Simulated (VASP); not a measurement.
Method: revTPSS meta-GGA, VASP's PBE PAW potentials (set 64) (plane waves; VASP).

Input for VASP

INCAR:
```
ALGO = Normal
EDIFF = 1E-6
EDIFFG = -0.01
ENCUT = 520
IBRION = 2
ISIF = 3
ISMEAR = 1
LASPH = .True.
LCHARG = .False.
LMAXMIX = 4
LMIXTAU = .True.
LREAL = .False.
LWAVE = .False.
METAGGA = RTPSS
NELM = 100
NSW = 60
PREC = Accurate
SIGMA = 0.1
SYSTEM = InAs
```

File POSCAR:
```
InAs
1
    0.0000000000     3.0594305361     3.0594305361
    3.0594305361     0.0000000000     3.0594305361
    3.0594305361     3.0594305361    -0.0000000000
In As
1 1
Direct
  0.0000000000   0.0000000000   0.0000000000
  0.2500000000   0.2500000000   0.2500000000
```

File KPOINTS:
```
Automatic
0
G
9 9 9
0 0 0
```

POTCAR, in this order: In_d As (PBE.64 set). Program: vasp_std.

Output of the run:

File OUTCAR:
```
 ion  position               nearest neighbor table
   1  0.000  0.000  0.000-   2 2.65   2 2.65   2 2.65   2 2.65
   2  0.250  0.250  0.250-   1 2.65   1 2.65   1 2.65   1 2.65
  LATTYP: Found a face centered cubic cell.
 ALAT       =     6.1188610722
 Subroutine PRICEL returns:
 Original cell was already a primitive cell.
 Subroutine GETGRP returns: Found 24 space group operations
The static configuration has the point symmetry T_d .
The dynamic configuration has the point symmetry T_d .
 Subroutine INISYM returns: Found 24 space group operations
 Subroutine IBZKPT returns following result:
 Found     35 irreducible k-points:

 Following reciprocal coordinates:
            Coordinates               Weight
  0.000000  0.000000  0.000000      1.000000
  0.111111  0.000000  0.000000      8.000000
  0.222222  0.000000  0.000000      8.000000
  0.333333  0.000000  0.000000      8.000000
  0.444444  0.000000  0.000000      8.000000
  0.111111  0.111111  0.000000      6.000000
  0.222222  0.111111  0.000000     24.000000
  0.333333  0.111111  0.000000     24.000000
  0.444444  0.111111  0.000000     24.000000
 -0.444444  0.111111  0.000000     24.000000
 -0.333333  0.111111  0.000000     24.000000
 -0.222222  0.111111  0.000000     24.000000
 -0.111111  0.111111  0.000000     12.000000
  0.222222  0.222222  0.000000      6.000000
  0.333333  0.222222  0.000000     24.000000
  0.444444  0.222222  0.000000     24.000000
 -0.444444  0.222222  0.000000     24.000000
 -0.333333  0.222222  0.000000     24.000000
 -0.222222  0.222222  0.000000     12.000000
  0.333333  0.333333  0.000000      6.000000
  0.444444  0.333333  0.000000     24.000000
 -0.444444  0.333333  0.000000     24.000000
 -0.333333  0.333333  0.000000     12.000000
  0.444444  0.444444  0.000000      6.000000
...
```

OSZICAR:
```
       N       E                     dE             d eps       ncg     rms          rms(c)
DAV:   1     0.136450721647E+03    0.13645E+03   -0.86835E+03   910   0.152E+03
DAV:   2     0.193775890806E+02   -0.11707E+03   -0.11392E+03   930   0.330E+02
DAV:   3     0.110273478004E+02   -0.83502E+01   -0.82460E+01  1215   0.970E+01
DAV:   4     0.108293409273E+02   -0.19801E+00   -0.19790E+00   988   0.163E+01
DAV:   5     0.108218615860E+02   -0.74793E-02   -0.74791E-02  1280   0.287E+00    0.648E+00
DAV:   6     0.168432535835E+02    0.60214E+01   -0.99727E+00   950   0.645E+01    0.237E+00
DAV:   7     0.165466244272E+02   -0.29663E+00   -0.34452E-01  1294   0.873E+00    0.172E+00
DAV:   8     0.175123469855E+02    0.96572E+00   -0.17141E+00   920   0.179E+01    0.882E-01
DAV:   9     0.166944493768E+02   -0.81790E+00   -0.16717E+01   910   0.514E+02    0.472E-01
DAV:  10     0.165992722744E+02   -0.95177E-01   -0.31001E-01   910   0.943E+00    0.349E-01
DAV:  11     0.166170720090E+02    0.17800E-01   -0.25077E-02   945   0.239E+00    0.250E-01
DAV:  12     0.166025872873E+02   -0.14485E-01   -0.84654E-03  1095   0.153E+00    0.894E-02
DAV:  13     0.165866247298E+02   -0.15963E-01   -0.82233E-03   920   0.127E+00    0.104E-01
DAV:  14     0.165859346129E+02   -0.69012E-03   -0.82226E-04  1060   0.426E-01    0.620E-02
DAV:  15     0.165858326768E+02   -0.10194E-03   -0.28081E-04  1065   0.283E-01    0.200E-02
DAV:  16     0.165860472026E+02    0.21453E-03   -0.26361E-04   945   0.169E-01    0.335E-02
DAV:  17     0.165857896796E+02   -0.25752E-03   -0.13452E-04   940   0.113E-01    0.840E-03
DAV:  18     0.165857925293E+02    0.28497E-05   -0.37177E-06  1205   0.242E-02    0.602E-03
DAV:  19     0.165857929433E+02    0.41393E-06   -0.12108E-05   950   0.657E-02    0.355E-03
DAV:  20     0.165857883445E+02   -0.45987E-05   -0.34686E-06   932   0.323E-02    0.175E-03
DAV:  21     0.165857882906E+02   -0.53926E-07   -0.63341E-07   658   0.136E-02
   1 F= 0.16585788E+02 E0= 0.16585693E+02  d E =0.165858E+02
       N       E                     dE             d eps       ncg     rms          rms(c)
DAV:   1     0.165854148204E+02   -0.37352E-03   -0.10279E-02  1130   0.220E+00    0.121E-01
DAV:   2     0.165857430874E+02    0.32827E-03   -0.70290E-04  1140   0.688E-01    0.460E-02
DAV:   3     0.165857916528E+02    0.48565E-04   -0.17278E-04  1090   0.301E-01    0.107E-02
DAV:   4     0.165857890621E+02   -0.25907E-05   -0.35163E-05   940   0.529E-02    0.652E-03
DAV:   5     0.165857799440E+02   -0.91181E-05   -0.52027E-06   915   0.293E-02    0.503E-03
DAV:   6     0.165857805940E+02    0.65002E-06   -0.25337E-06   980   0.240E-02
   2 F= 0.16585781E+02 E0= 0.16585686E+02  d E =-.769660E-05
```

**OUTCAR**
```
------------------------ aborting loop because EDIFF is reached ----------------------------------------
  FORCE on cell =-STRESS in cart. coord.  units (eV):
  Direction    XX          YY          ZZ          XY          YZ          ZX
  --------------------------------------------------------------------------------------
  Total        0.0172958      0.0172958      0.0172958      0.0000000      0.0000000      0.0000000
  in kB        0.4846322      0.4846322      0.4846322      0.0000000      0.0000000      0.0000000
  external PRESSURE =       0.4846322 kB  Pullay stress =       0.0000000 kB
  volume of cell :       57.18
      direct lattice vectors                 reciprocal lattice vectors
    -0.000000000  3.057756634  3.057756634    -0.163518573  0.163518573  0.163518573
     3.057756634  0.000000000  3.057756634     0.163518573 -0.163518573  0.163518573
     3.057756634  3.057756634  0.000000000     0.163518573  0.163518573 -0.163518573
  FREE ENERGIE OF THE ION-ELECTRON SYSTEM (eV)
  ---------------------------------------------------
  free  energy   TOTEN  =        16.5857805940 eV

  energy  without entropy=       16.5854975863  energy(sigma->0) =       16.58568626

 reached required accuracy - stopping structural energy minimisation
```
(Selected blocks of OUTCAR.)

CONTCAR:
```
InAs
   1.00000000000000
    -0.0000000000000000    3.0577566337251589    3.0577566337251589
     3.0577566337251589    0.0000000000000000    3.0577566337251589
     3.0577566337251589    3.0577566337251589    0.0000000000000000
  In              As
     1     1
Direct
     0.0000000000000000    0.0000000000000000    0.0000000000000000
     0.2500000000000000    0.2500000000000000    0.2500000000000000
```

### OUTCAR
```
 val. band max:        3.9371931019   @ k =   0.1111   0.0000   0.0000

 cond. band min:       4.0846762316   @ k =   0.0000   0.0000   0.0000


 Fermi energy:         4.0740336917

 k-point     1 :       0.0000    0.0000    0.0000
  band No.  band energies     occupation
      1     -10.2584      2.00000
      2     -10.2584      2.00000
      3     -10.2584      2.00000
      4     -10.1374      2.00000
      5     -10.1374      2.00000
      6      -7.6968      2.00000
      7       3.8721      2.01504
      8       4.0847      0.82100
      9       4.0847      0.82098
     10       4.0847      0.82098
     11       8.0994      0.00000
     12       8.0994      0.00000
     13       8.0994      0.00000

 k-point     2 :       0.1111    0.0000    0.0000
  band No.  band energies     occupation
      1     -10.2735      2.00000
      2     -10.2542      2.00000
      3     -10.2542      2.00000
      4     -10.1378      2.00000
      5     -10.1378      2.00000
      6      -7.5734      2.00000
      7       2.4264      2.00000
      8       3.9372      2.06572
      9       3.9372      2.06572
     10       5.1020     -0.00000
     11       8.1539      0.00000
     12       8.3197      0.00000
     13       8.3197      0.00000

 k-point     3 :       0.2222    0.0000    0.0000
  band No.  band energies     occupation
      1     -10.3091      2.00000
      2     -10.2440      2.00000
      3     -10.2440      2.00000
      4     -10.1373      2.00000
      5     -10.1373      2.00000
      6      -7.2289      2.00000
      7       0.8294      2.00000
      8       3.6213      2.00000
      9       3.6213      2.00000
     10       5.3780     -0.00000
     11       8.7172      0.00000
     12       8.7172      0.00000
     13       8.9170      0.00000

 k-point     4 :       0.3333    0.0000    0.0000
  band No.  band energies     occupation
      1     -10.3470      2.00000
      2     -10.2344      2.00000
      3     -10.2344      2.00000
...
```

Unless said otherwise, spin-orbit coupling is left out, though it shifts the bands of the heavy elements here.

The compound is InAs in the zinc blende structure. This run relaxes it. At this level its bands are inverted at Γ: the single level (band 7) lies below the threefold one (bands 8 to 10), which is partly filled. So there is no gap, and the printed band edges, taken from the k-mesh, don't give one. Symmetry was kept, so distortions that lower it aren't found. The start is the result of an earlier pass.
